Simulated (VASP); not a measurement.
# BaMg3 (Pm-3m) in VASP: further runs, part 2 of 2

VASP 6.6.1.

## (5) Relaxation of cell and atoms, PBEsol

This run uses another cell than the first one, of 35.97 Å³/atom.

Input file INCAR:

```
SYSTEM = BaMg3
ALGO = Normal ; EDIFF = 1E-6
EDIFFG = -0.01 ; ENCUT = 600
GGA = PS ; IBRION = 2
ISIF = 3 ; ISMEAR = 1
LASPH = .True. ; LCHARG = .False.
LREAL = .False. ; LWAVE = .False.
NELM = 60 ; NSW = 60
PREC = Accurate ; SIGMA = 0.05
```

Input file KPOINTS:

```
k-points
0
Gamma
  5 5 5
  0 0 0
```

Input file POSCAR:

```
BaMg3
1.0
    5.2400000000      0.0000000000      0.0000000000
    0.0000000000      5.2400000000      0.0000000000
    0.0000000000      0.0000000000      5.2400000000
Ba Mg
1 3
Direct
    0.0000000000      0.0000000000      0.0000000000
    0.0000000000      0.5000000000      0.5000000000
    0.5000000000      0.0000000000      0.5000000000
    0.5000000000      0.5000000000      0.0000000000
```

Potentials or basis: VASP PAW PBE potentials, release 64 (Ba_sv, Mg).

The run is started by

```bash
> cat potpaw_PBE.64/Ba_sv/POTCAR potpaw_PBE.64/Mg/POTCAR > POTCAR
> mpirun -np 1 vasp_std > vasp.out
```

OUTCAR:

```text
SYSTEM = BaMg3
   EDIFF = 1E-6
   EDIFFG = -0.01
   ENCUT = 600
   GGA = PS
   IBRION = 2
   ISIF = 3
   ISMEAR = 1
   LASPH = .True.
   LREAL = .False.
   NELM = 60
   NSW = 60
   PREC = Accurate

 ion  position               nearest neighbor table
   1  0.000  0.000  0.000-   2 3.71   3 3.71   4 3.71   2 3.71   3 3.71   2 3.71   4 3.71   2 3.71
                             3 3.71   4 3.71   3 3.71   4 3.71
   2  0.000  0.500  0.500-   1 3.71   1 3.71   1 3.71   1 3.71
   3  0.500  0.000  0.500-   1 3.71   1 3.71   1 3.71   1 3.71
   4  0.500  0.500  0.000-   1 3.71   1 3.71   1 3.71   1 3.71

  LATTYP: Found a simple cubic cell.
 ALAT       =     5.2400000000

  Lattice vectors:

 A1 = (   5.2400000000,   0.0000000000,   0.0000000000)
 A2 = (   0.0000000000,   5.2400000000,   0.0000000000)
 A3 = (   0.0000000000,   0.0000000000,   5.2400000000)

Analysis of symmetry for initial positions (statically):
=====================================================================
 Subroutine PRICEL returns:
 Original cell was already a primitive cell.

 Routine SETGRP: Setting up the symmetry group for a
 simple cubic supercell.

 Subroutine GETGRP returns: Found 48 space group operations
 (whereof 48 operations were pure point group operations)
 out of a pool of 48 trial point group operations.
[... 147 lines left out ...]

 Free energy of the ion-electron system (eV)
  ---------------------------------------------------
  ext. energy  EPLUGINS =         0.00000000
  ---------------------------------------------------
  free energy    TOTEN  =        -6.86532198 eV

  energy without entropy =       -6.86381239  energy(sigma->0) =       -6.86481878

------------------------ aborting loop because EDIFF is reached ----------------------------------------

  FORCE on cell =-STRESS in cart. coord.  units (eV):
  Direction    XX          YY          ZZ          XY          YZ          ZX
  --------------------------------------------------------------------------------------
  -------------------------------------------------------------------------------------
  Total       -1.9832385     -1.9832385     -1.9832385      0.0000000      0.0000000      0.0000000
  in kB      -22.0847085    -22.0847085    -22.0847085      0.0000000      0.0000000      0.0000000
  external PRESSURE =     -22.0847085 kB  Pullay stress =       0.0000000 kB
[... 101 lines left out ...]
--------------------------------------- Ionic step        4  -------------------------------------------

 number of electron      15.9999999 magnetization

 Free energy of the ion-electron system (eV)
  ---------------------------------------------------
  ext. energy  EPLUGINS =         0.00000000
  ---------------------------------------------------
  free energy    TOTEN  =        -6.99202075 eV

  energy without entropy =       -6.98808930  energy(sigma->0) =       -6.99071026

 E-fermi :   2.0209     XC(G=0):  -8.2357

 val. band max:        1.9846315168   @ k =   0.4000   0.4000   0.4000
 cond. band min:       2.0213007792   @ k =   0.4000   0.2000   0.2000
 fundamental gap:      0.0366692624
 Fermi energy:         2.0208643556

 k-point     1 :       0.0000    0.0000    0.0000
  band No.  band energies     occupation
      1     -25.8083      2.00000
      2     -11.0880      2.00000
      3     -11.0880      2.00000
      4     -11.0880      2.00000
      5      -3.2424      2.00000
      6       1.0735      2.00000
      7       1.0735      2.00000
      8       2.6950     -0.00000
      9       2.6950     -0.00000
     10       2.6950     -0.00000
     11       4.4646      0.00000
     12       4.4646      0.00000
[... 164 lines left out ...]
  FREE ENERGIE OF THE ION-ELECTRON SYSTEM (eV)
  ---------------------------------------------------
  free  energy   TOTEN  =        -6.9920207485 eV

  energy  without entropy=       -6.9880892957  energy(sigma->0) =       -6.99071026

 reached required accuracy - stopping structural energy minimisation
```

OSZICAR:

```text
N       E                     dE             d eps       ncg     rms          rms(c)
DAV:   1     0.768152171827E+02    0.76815E+02   -0.59110E+03   240   0.116E+03
DAV:   2    -0.696767656611E+00   -0.77512E+02   -0.73976E+02   336   0.158E+02
DAV:   3    -0.696989000595E+01   -0.62731E+01   -0.61459E+01   300   0.511E+01
[... 36 lines left out ...]
DAV:   4    -0.699199583879E+01   -0.14403E-05   -0.58611E-05   264   0.751E-02    0.220E-02
DAV:   5    -0.699201500442E+01   -0.19166E-04   -0.23180E-05   360   0.263E-02    0.926E-03
DAV:   6    -0.699201808734E+01   -0.30829E-05   -0.86944E-07   184   0.621E-03    0.622E-03
DAV:   7    -0.699202068930E+01   -0.26020E-05   -0.28663E-06   272   0.115E-02    0.742E-04
DAV:   8    -0.699202074851E+01   -0.59204E-07   -0.15543E-07   124   0.284E-03
   4 F= -.69920207E+01 E0= -.69907103E+01  d E =-.126699E+00
```

It took 37 s on 1 thread of Intel Xeon 6975P-C (Granite Rapids), shared host; peak memory 0.27 GiB.

Results:

| Item | Value |
| --- | --- |
| Free energy | -6.9920 eV |
| Relaxed volume | 31.78 Å³/atom |
| Relaxed cell | a = 5.028 Å, b = 5.028 Å, c = 5.028 Å, α = 90.00°, β = 90.00°, γ = 90.00° |
| Space group after relaxing (to 0.1 Å) | Pm-3m (No. 221) |
| Energy gained by relaxing | 31.7 meV/atom |
| Ionic steps | 4 |
| Pressure after relaxing | 0.0 GPa |
| Band gap on the k mesh | zero (bands 8 and 9 overlap by 0.71 eV) |

Step by step:
| step | energy change (eV) | largest force (eV/Å) | pressure (GPa) | volume (Å³) |
| --- | --- | --- | --- | --- |
| 1 | 0.0000 | 0.0000 | -2.21 | 143.88 |
| 2 | -0.1046 | 0.0000 | -1.04 | 133.80 |
| 3 | -0.1264 | 0.0000 | -0.14 | 128.00 |
| 4 | -0.1267 | 0.0000 | 0.01 | 127.13 |

Final structure:
```xyz
4
Lattice="5.0283 0.0000 0.0000 0.0000 5.0283 0.0000 0.0000 0.0000 5.0283" Properties=species:S:1:pos:R:3 pbc="T T T"
Ba    0.0000    0.0000    0.0000
Mg    0.0000    2.5141    2.5141
Mg    2.5141    0.0000    2.5141
Mg    2.5141    2.5141    0.0000
```

Caveat: the PAW data sets were made with another functional, which shifts forces and pressure a little; spin-orbit coupling is left out, which moves the levels of the heavy elements.

## (6) The runs side by side

| task | cell | cutoff (eV) | gap on the mesh (eV) | pressure (GPa) |
| --- | --- | --- | --- | --- |
| single point | a = 5.027 Å, 4 atoms | 520 | none | 0.0 |
| single point | a = 5.061 Å, 4 atoms | 520 | none | -0.4 |
| relaxation of cell and atoms | relaxed from a = 5.027 Å, 4 atoms | 600 | none | 0.0 |
| relaxation of cell and atoms | relaxed from a = 5.240 Å, 4 atoms | 600 | none | 0.0 |

Alike in all rows: level PBEsol; potentials or basis VASP PAW PBE potentials, release 64 (Ba_sv, Mg); no spin polarisation; k mesh 5 × 5 × 5; smearing methfessel-paxton 0.05 eV.

Caveats: the PAW data sets were made with another functional, which shifts forces and pressure a little; spin-orbit coupling is left out, which moves the levels of the heavy elements; the relaxation stopped at its first step, so nothing moved (at least some runs).

Absolute energies hang on the potentials; compare differences alone.
